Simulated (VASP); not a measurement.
Level of theory: PBE GGA, VASP's PBE PAW potentials (set 64) (plane waves; VASP).

The input files of a VASP run:

### POSCAR
```
N2
1
   12.0000000000     0.0000000000     0.0000000000
    0.0000000000    12.5000000000     0.0000000000
    0.0000000000     0.0000000000    13.0000000000
N
2
Direct
  0.5000000000   0.5000000000   0.5434610000
  0.5000000000   0.5000000000   0.4565390000
```

**KPOINTS**
```
Automatic mesh
0
Gamma
1 1 1
0 0 0
```

INCAR:
```
! general
SYSTEM  = N2
PREC    = Normal
ENCUT   = 450   ! plane-wave cut-off (eV)
LREAL   = Auto
LASPH   = .TRUE.
SYMPREC = 1E-4

! electronic loop
EDIFF   = 1E-5   ! SCF stop (eV)
NELM    = 100   ! most electronic steps
NELMIN  = 4
ALGO    = Normal

! smearing
ISMEAR  = 0   ! Gaussian
SIGMA   = 0.05   ! width (eV)

! functional
GGA     = PE

! ions
IBRION  = 2   ! conjugate gradients
NSW     = 70   ! most ionic steps
ISIF    = 2   ! forces and stress, cell fixed
EDIFFG  = -0.03

! output
LWAVE   = .TRUE.
LCHARG  = .FALSE.
```

POTCAR, in this order: N (PBE.64 set). Program: vasp_gam.

The run wrote:

File OSZICAR:
```
       N       E                     dE             d eps       ncg     rms          rms(c)
DAV:   1     0.101533355645E+03    0.10153E+03   -0.21899E+03    26   0.531E+02
DAV:   2     0.245223455290E+02   -0.77011E+02   -0.76510E+02    34   0.834E+01
DAV:   3    -0.143956825894E+02   -0.38918E+02   -0.38878E+02    28   0.919E+01
DAV:   4    -0.173530976834E+02   -0.29574E+01   -0.29573E+01    35   0.318E+01
DAV:   5    -0.173560529309E+02   -0.29552E-02   -0.29550E-02    26   0.122E+00    0.757E+00
DAV:   6    -0.167703235210E+02    0.58573E+00   -0.82580E-01    26   0.724E+00    0.434E+00
DAV:   7    -0.166295110021E+02    0.14081E+00   -0.61974E-01    27   0.631E+00    0.104E+00
DAV:   8    -0.166239833833E+02    0.55276E-02   -0.46566E-02    18   0.180E+00    0.159E-01
DAV:   9    -0.166243792663E+02   -0.39588E-03   -0.15027E-03    20   0.349E-01    0.826E-02
DAV:  10    -0.166255612191E+02   -0.11820E-02   -0.16657E-04    18   0.106E-01    0.351E-02
DAV:  11    -0.166260435704E+02   -0.48235E-03   -0.14208E-04    18   0.776E-02    0.146E-02
DAV:  12    -0.166270053461E+02   -0.96178E-03   -0.22945E-04    18   0.753E-02    0.158E-02
DAV:  13    -0.166271242742E+02   -0.11893E-03   -0.69600E-06    18   0.150E-02    0.458E-03
DAV:  14    -0.166275383553E+02   -0.41408E-03   -0.36245E-05    18   0.296E-02    0.318E-03
DAV:  15    -0.166276225297E+02   -0.84174E-04   -0.67919E-06    18   0.138E-02    0.296E-03
DAV:  16    -0.166276627459E+02   -0.40216E-04   -0.22674E-06    26   0.999E-03    0.115E-03
DAV:  17    -0.166276717279E+02   -0.89820E-05   -0.10690E-07    18   0.264E-03
   1 F= -.16627672E+02 E0= -.16627672E+02  d E =-.166277E+02
       N       E                     dE             d eps       ncg     rms          rms(c)
DAV:   1    -0.122663213656E+02    0.43613E+01   -0.12941E+02    18   0.117E+02    0.495E+00
DAV:   2    -0.119020180995E+02    0.36430E+00   -0.21034E+00    26   0.166E+01    0.289E+00
DAV:   3    -0.117208236216E+02    0.18119E+00   -0.90868E-01    34   0.835E+00    0.920E-01
DAV:   4    -0.117229156059E+02   -0.20920E-02   -0.75625E-03    34   0.100E+00    0.431E-01
DAV:   5    -0.117240715077E+02   -0.11559E-02   -0.52111E-03    18   0.495E-01    0.993E-02
DAV:   6    -0.117245835760E+02   -0.51207E-03   -0.42684E-04    18   0.216E-01    0.178E-02
DAV:   7    -0.117249564084E+02   -0.37283E-03   -0.49424E-05    18   0.627E-02    0.127E-02
DAV:   8    -0.117253027682E+02   -0.34636E-03   -0.41019E-05    18   0.321E-02    0.830E-03
DAV:   9    -0.117254782031E+02   -0.17543E-03   -0.20568E-05    18   0.238E-02    0.449E-03
DAV:  10    -0.117256155831E+02   -0.13738E-03   -0.94088E-06    18   0.137E-02    0.149E-03
DAV:  11    -0.117256553582E+02   -0.39775E-04   -0.11677E-06    18   0.557E-03    0.212E-03
DAV:  12    -0.117256919989E+02   -0.36641E-04   -0.20928E-06    18   0.733E-03    0.522E-04
DAV:  13    -0.117256966772E+02   -0.46783E-05   -0.12196E-07    18   0.231E-03
   2 F= -.11725697E+02 E0= -.11725697E+02  d E =0.490198E+01
       N       E                     dE             d eps       ncg     rms          rms(c)
DAV:   1    -0.172742608765E+02   -0.55486E+01   -0.12073E+02    18   0.113E+02    0.495E+00
DAV:   2    -0.167440979736E+02    0.53016E+00   -0.16286E+00    26   0.130E+01    0.253E+00
DAV:   3    -0.166367207307E+02    0.10738E+00   -0.61678E-01    34   0.645E+00    0.877E-01
DAV:   4    -0.166381357220E+02   -0.14150E-02   -0.11339E-02    18   0.987E-01    0.328E-01
DAV:   5    -0.166394650974E+02   -0.13294E-02   -0.12084E-03    18   0.388E-01    0.285E-02
DAV:   6    -0.166396024928E+02   -0.13740E-03   -0.10260E-04    18   0.106E-01    0.158E-02
DAV:   7    -0.166397210647E+02   -0.11857E-03   -0.46155E-05    18   0.510E-02    0.774E-03
DAV:   8    -0.166398116612E+02   -0.90596E-04   -0.28583E-05    18   0.380E-02    0.722E-03
DAV:   9    -0.166398249893E+02   -0.13328E-04   -0.42041E-06    18   0.133E-02    0.317E-03
DAV:  10    -0.166398575400E+02   -0.32551E-04   -0.40608E-06    18   0.118E-02    0.175E-03
DAV:  11    -0.166398841795E+02   -0.26640E-04   -0.11645E-06    18   0.615E-03    0.124E-03
DAV:  12    -0.166398969687E+02   -0.12789E-04   -0.53204E-07    18   0.465E-03    0.890E-04
DAV:  13    -0.166399027582E+02   -0.57895E-05   -0.13793E-07    18   0.228E-03
   3 F= -.16639903E+02 E0= -.16639903E+02  d E =-.122310E-01
       N       E                     dE             d eps       ncg     rms          rms(c)
DAV:   1    -0.166436037988E+02   -0.37068E-02   -0.40829E-02    18   0.202E+00    0.911E-02
DAV:   2    -0.166435174613E+02    0.86337E-04   -0.46114E-04    18   0.216E-01    0.443E-02
DAV:   3    -0.166434865974E+02    0.30864E-04   -0.15293E-04    20   0.103E-01    0.143E-02
DAV:   4    -0.166434876945E+02   -0.10971E-05   -0.52547E-06    18   0.187E-02
   4 F= -.16643488E+02 E0= -.16643488E+02  d E =-.158160E-01
       N       E                     dE             d eps       ncg     rms          rms(c)
DAV:   1    -0.166450507879E+02   -0.15642E-02   -0.53328E-02    20   0.231E+00    0.104E-01
DAV:   2    -0.166449344046E+02    0.11638E-03   -0.59005E-04    19   0.248E-01    0.508E-02
DAV:   3    -0.166448939327E+02    0.40472E-04   -0.20232E-04    18   0.118E-01    0.162E-02
DAV:   4    -0.166448953922E+02   -0.14594E-05   -0.32012E-06    20   0.192E-02
   5 F= -.16644895E+02 E0= -.16644895E+02  d E =-.172237E-01
```

OUTCAR:
```
------------------------ aborting loop because EDIFF is reached ----------------------------------------
  FORCE on cell =-STRESS in cart. coord.  units (eV):
  Direction    XX          YY          ZZ          XY          YZ          ZX
  --------------------------------------------------------------------------------------
  Total       -0.3436633     -0.3392593     -0.3439237      0.0000000      0.0000000      0.0000000
  in kB       -0.2823639     -0.2787454     -0.2825778      0.0000000      0.0000000      0.0000000
  external PRESSURE =      -0.2812290 kB  Pullay stress =       0.0000000 kB
  volume of cell :     1950.00
      direct lattice vectors                 reciprocal lattice vectors
    12.000000000  0.000000000  0.000000000     0.083333333  0.000000000  0.000000000
     0.000000000 12.500000000  0.000000000     0.000000000  0.080000000  0.000000000
     0.000000000  0.000000000 13.000000000     0.000000000  0.000000000  0.076923077
 POSITION                                       TOTAL-FORCE (eV/Angst)
 -----------------------------------------------------------------------------------
      6.00000      6.25000      7.05728         0.000000      0.000000      0.010838
      6.00000      6.25000      5.94272         0.000000      0.000000     -0.010838
 -----------------------------------------------------------------------------------
    total drift:                                0.000000      0.000000      0.000000
  FREE ENERGIE OF THE ION-ELECTRON SYSTEM (eV)
  ---------------------------------------------------
  free  energy   TOTEN  =       -16.6448953922 eV

  energy  without entropy=      -16.6448953922  energy(sigma->0) =      -16.64489539

 reached required accuracy - stopping structural energy minimisation
```
(Selected blocks of OUTCAR.)

**CONTCAR**
```
N2
   1.00000000000000
    12.0000000000000000    0.0000000000000000    0.0000000000000000
     0.0000000000000000   12.5000000000000000    0.0000000000000000
     0.0000000000000000    0.0000000000000000   13.0000000000000000
  N
     2
Direct
     0.5000000000000000    0.5000000000000000    0.5428680294788432
     0.5000000000000000    0.5000000000000000    0.4571319705211569
```

At this cut-off the stress carries a Pulay error, which pulls relaxed volumes low.

The cell is a molecule in a box.
